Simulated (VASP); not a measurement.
# LiGd (Pm-3m) in VASP: single point with r2SCAN

Aim: the single point of LiGd with r2SCAN.

Program: VASP 6.6.1. These are calculated values, not measurements. Logs are shortened: lines on timing, memory, paths and dates and some standing lists are left out, and cuts for length are marked.

### 1 The cell of the first run

Symmetry: Pm-3m, No. 221, cubic system. The conventional cell has a = 3.773 Å, b = 3.773 Å, c = 3.773 Å, α = 90.00°, β = 90.00°, γ = 90.00°. Gd (site symmetry m-3m) has 8 Li at 3.27 Å and 6 Gd at 3.77 Å within 4.3 Å. Within 4.3 Å of Li (site symmetry m-3m) lie 8 Gd at 3.27 Å and 6 Li at 3.77 Å.

### 2 Single point, r2SCAN, collinear spin, ferromagnetic start

POSCAR

```
LiGd
1.0
    3.7727013258      0.0000000000      0.0000000000
    0.0000000000      3.7727013258      0.0000000000
    0.0000000000      0.0000000000      3.7727013258
Gd Li
1 1
Direct
    0.0000000000      0.0000000000      0.0000000000
    0.5000000000      0.5000000000      0.5000000000
```

INCAR.step1

```
PREC = Accurate
ENCUT = 520
ISMEAR = 1
SIGMA = 0.05
LREAL = False
LASPH = True
NELM = 150
ISPIN = 2
MAGMOM = 7 0
LMAXMIX = 6
NBANDS = 22
GGA = PE
ALGO = Normal
EDIFF = 1E-4
LWAVE = True
LCHARG = False
```

INCAR.step2

```
PREC = Accurate
ENCUT = 520
EDIFF = 1E-6
ISMEAR = 1
SIGMA = 0.05
LREAL = False
LASPH = True
NELM = 150
ALGO = Normal
ISIF = 2
LWAVE = False
LCHARG = False
ISPIN = 2
MAGMOM = 7 0
LORBIT = 11
LMAXMIX = 6
METAGGA = R2SCAN
LMIXTAU = True
NBANDS = 22
ISTART = 1
```

KPOINTS

```
Automatic mesh
0
Gamma
  6 6 6
```

Potentials or basis: VASP PAW PBE potentials, release 64 (Gd, Li_sv).

Run with:

```bash
$ cat potpaw_PBE.64/Gd/POTCAR potpaw_PBE.64/Li_sv/POTCAR > POTCAR
$ cp INCAR.step1 INCAR
$ mpirun -np 1 vasp_std > vasp.out
$ cp INCAR.step2 INCAR
$ mpirun -np 1 vasp_std > vasp.out
```

OUTCAR:

```text
PREC = Accurate
   ENCUT = 520
   EDIFF = 1E-6
   ISMEAR = 1
   LREAL = False
   LASPH = True
   NELM = 150
   ISIF = 2
   ISPIN = 2
   LORBIT = 11
   METAGGA = R2SCAN
   ISTART = 1

 ion  position               nearest neighbor table
   1  0.000  0.000  0.000-
   2  0.500  0.500  0.500-

  LATTYP: Found a simple cubic cell.
 ALAT       =     3.7727013258

  Lattice vectors:

 A1 = (   3.7727013258,   0.0000000000,   0.0000000000)
 A2 = (   0.0000000000,   3.7727013258,   0.0000000000)
 A3 = (   0.0000000000,   0.0000000000,   3.7727013258)

Analysis of symmetry for initial positions (statically):
=====================================================================
 Subroutine PRICEL returns:
 Original cell was already a primitive cell.

 Routine SETGRP: Setting up the symmetry group for a
 simple cubic supercell.

 Subroutine GETGRP returns: Found 48 space group operations
 (whereof 48 operations were pure point group operations)
 out of a pool of 48 trial point group operations.

The static configuration has the point symmetry O_h .

Analysis of symmetry for dynamics (positions and initial velocities):
=====================================================================
 Subroutine PRICEL returns:
 Original cell was already a primitive cell.

 Routine SETGRP: Setting up the symmetry group for a
 simple cubic supercell.

 Subroutine GETGRP returns: Found 48 space group operations
 (whereof 48 operations were pure point group operations)
 out of a pool of 48 trial point group operations.

The dynamic configuration has the point symmetry O_h .

Analysis of structural, dynamic, and magnetic symmetry:
=====================================================================
 Subroutine PRICEL returns:
 Original cell was already a primitive cell.

 Routine SETGRP: Setting up the symmetry group for a
 simple cubic supercell.

 Subroutine GETGRP returns: Found 48 space group operations
 (whereof 48 operations were pure point group operations)
 out of a pool of 48 trial point group operations.

The overall configuration has the point symmetry O_h .

 Subroutine INISYM returns: Found 48 space group operations
 (whereof 48 operations are pure point group operations),
 and found     1 'primitive' translations

----------------------------------------------------------------------------------------
[... 108 lines left out ...]
     AMIX_MAG =   1.60;   BMIX_MAG =  1.00
  volume/ion in A,a.u.               =      26.85       181.19
  Fermi-wavevector in a.u.,A,eV,Ry     =   1.197187  2.262356 19.500658  1.433258
  Thomas-Fermi vector in A             =   2.333109
   LORBIT       =     11    0 simple, 1 ext, 2 COOP (PROOUT), +10 PAW based schemes
   METAGGA = R2SCAN    functional components
   LHFCALC =     F    Hartree Fock is set to
   AEXX    =    0.0000 exact exchange contribution
   IVDW    =     0    specifies the selected vdW correction
   LEPSILON=     F    determine dielectric tensor
   LRPA    =     F    only Hartree local field effects (RPA)
 spin polarized calculation
 Methfessel and Paxton  Order N= 1 SIGMA  =   0.05
  energy-cutoff  :      520.00
  volume of cell :       53.70
 maximum number of plane-waves:      1472
   NGX = 15   NGY = 15   NGZ = 15

 number of electron      20.9999977 magnetization       8.7383370

 Free energy of the ion-electron system (eV)
  ---------------------------------------------------
  ext. energy  EPLUGINS =         0.00000000
  ---------------------------------------------------
  free energy    TOTEN  =       -43.17398504 eV

  energy without entropy =      -43.17372586  energy(sigma->0) =      -43.17389865

 E-fermi :   1.9483     XC(G=0):  -9.4421

 val. band max:        1.9472260200   @ k =   0.3333   0.3333   0.0000
 cond. band min:       2.0244876143   @ k =   0.5000   0.3333   0.0000
 fundamental gap:      0.0772615943
 Fermi energy:         1.9482765703

 spin component 1

 k-point     1 :       0.0000    0.0000    0.0000
  band No.  band energies     occupation
      1     -45.4790      1.00000
      2     -45.4149      1.00000
      3     -21.9876      1.00000
      4     -21.9876      1.00000
      5     -21.9876      1.00000
      6      -3.9704      1.00000
[... 489 lines left out ...]
     21       7.5214      0.00000
     22      10.5716      0.00000
 Fermi energy:         1.9482765703

 spin component 2

 k-point     1 :       0.0000    0.0000    0.0000
  band No.  band energies     occupation
      1     -45.4007      1.00000
      2     -41.3765      1.00000
      3     -19.0058      1.00000
      4     -19.0058      1.00000
      5     -19.0058      1.00000
      6      -1.6135      1.00000
[... 489 lines left out ...]
     21       9.1862      0.00000
     22      12.9572      0.00000

------------------------ aborting loop because EDIFF is reached ----------------------------------------

  FORCE on cell =-STRESS in cart. coord.  units (eV):
  Direction    XX          YY          ZZ          XY          YZ          ZX
  --------------------------------------------------------------------------------------
  -------------------------------------------------------------------------------------
  Total       -0.0101670     -0.0101670     -0.0101670      0.0000000     -0.0000000      0.0000000
  in kB       -0.3033527     -0.3033527     -0.3033527      0.0000000     -0.0000000      0.0000000
  external PRESSURE =      -0.3033527 kB  Pullay stress =       0.0000000 kB

 VOLUME and BASIS-vectors are now :
 -----------------------------------------------------------------------------
  energy-cutoff  :      520.00
  volume of cell :       53.70
      direct lattice vectors                 reciprocal lattice vectors
     3.772701326  0.000000000  0.000000000     0.265062064  0.000000000  0.000000000
     0.000000000  3.772701326  0.000000000     0.000000000  0.265062064  0.000000000
     0.000000000  0.000000000  3.772701326     0.000000000  0.000000000  0.265062064

 POSITION                                       TOTAL-FORCE (eV/Angst)
 -----------------------------------------------------------------------------------
      0.00000      0.00000      0.00000         0.000000      0.000000      0.000000
      1.88635      1.88635      1.88635         0.000000      0.000000      0.000000
 -----------------------------------------------------------------------------------
    total drift:                               -0.000000      0.000000      0.000000

  FREE ENERGIE OF THE ION-ELECTRON SYSTEM (eV)
  ---------------------------------------------------
  free  energy   TOTEN  =       -43.1739850405 eV

  energy  without entropy=      -43.1737258576  energy(sigma->0) =      -43.17389865

 total charge

# of ion       s       p       d       f       tot
--------------------------------------------------
    1        2.061   5.605   0.581   6.921  15.168
    2        2.043   0.020   0.000   0.000   2.063
--------------------------------------------------
tot          4.103   5.626   0.581   6.921  17.231

 magnetization (x)

# of ion       s       p       d       f       tot
--------------------------------------------------
    1        0.014  -0.100   0.420   6.911   7.244
    2       -0.003   0.010   0.000   0.000   0.007
--------------------------------------------------
tot          0.010  -0.090   0.420   6.911   7.251
```

OUTCAR.step1:

```text
PREC = Accurate
   ENCUT = 520
   ISMEAR = 1
   LREAL = False
   LASPH = True
[... 1234 lines left out ...]
      0.00000      0.00000      0.00000         0.000000      0.000000      0.000000
      1.88635      1.88635      1.88635         0.000000      0.000000      0.000000
 -----------------------------------------------------------------------------------
    total drift:                               -0.000000      0.000000      0.000000

  FREE ENERGIE OF THE ION-ELECTRON SYSTEM (eV)
  ---------------------------------------------------
  free  energy   TOTEN  =       -13.3437422703 eV

  energy  without entropy=      -13.3454486586  energy(sigma->0) =      -13.34431107
```

OSZICAR.step1:

```text
N       E                     dE             d eps       ncg     rms          rms(c)
DAV:   1     0.128194635436E+03    0.12819E+03   -0.77939E+03  2472   0.436E+03
DAV:   2     0.116248585708E+02   -0.11657E+03   -0.10465E+03  2474   0.403E+02
DAV:   3    -0.783477773780E+01   -0.19460E+02   -0.18981E+02  2648   0.100E+02
DAV:   4    -0.111680463616E+02   -0.33333E+01   -0.32854E+01  3318   0.304E+01
DAV:   5    -0.113677887459E+02   -0.19974E+00   -0.19938E+00  2616   0.927E+00    0.366E+01
DAV:   6    -0.179037735986E+02   -0.65360E+01   -0.15154E+01  2278   0.122E+02    0.785E+01
DAV:   7    -0.139054015563E+02    0.39984E+01   -0.27943E+01  2184   0.560E+01    0.204E+01
DAV:   8    -0.135686908492E+02    0.33671E+00   -0.82081E-01  2974   0.190E+01    0.132E+01
DAV:   9    -0.133927253200E+02    0.17597E+00   -0.27740E-01  3154   0.699E+00    0.705E+00
DAV:  10    -0.133875013335E+02    0.52240E-02   -0.75440E-02  3228   0.326E+00    0.415E+00
DAV:  11    -0.133376483035E+02    0.49853E-01   -0.74714E-02  2546   0.523E+00    0.203E+00
DAV:  12    -0.133442098771E+02   -0.65616E-02   -0.49358E-02  2988   0.385E+00    0.537E+00
DAV:  13    -0.133546798423E+02   -0.10470E-01   -0.84145E-03  3274   0.131E+00    0.610E+00
DAV:  14    -0.133659380125E+02   -0.11258E-01   -0.31429E-03  2970   0.108E+00    0.520E+00
DAV:  15    -0.133443593079E+02    0.21579E-01   -0.14797E-02  2336   0.271E+00    0.176E+00
DAV:  16    -0.133443805063E+02   -0.21198E-04   -0.21471E-03  2996   0.977E-01    0.993E-01
DAV:  17    -0.133437922021E+02    0.58830E-03   -0.15200E-03  2986   0.868E-01    0.720E-01
DAV:  18    -0.133437422703E+02    0.49932E-04   -0.50960E-04  2940   0.376E-01
   1 F= -.13343742E+02 E0= -.13344311E+02  d E =0.170639E-02  mag=     7.5782
```

Wall time 92 s (1 thread of Intel Xeon 6975P-C (Granite Rapids), shared host); peak memory 0.22 GiB.

What came out:

```yaml
Free_energy: -43.1740 eV
Net_moment: 8.74 μB per cell
Site_moments: Gd +7.24; Li +0.01 μB
Valence_electrons_inside_the_program's_atomic_spheres: Gd 15.17; Li 2.06
```

Caveat: the cutoff is under 1.25 times the usual one of these potentials, so pressure, stress and relaxed cells hold a basis-set (Pulay) error; the PAW data sets were made with another functional, which shifts forces and pressure a little; spin-orbit coupling is left out, which moves the levels of the heavy elements; without U or exact exchange the f levels are misplaced, which can shift volumes.
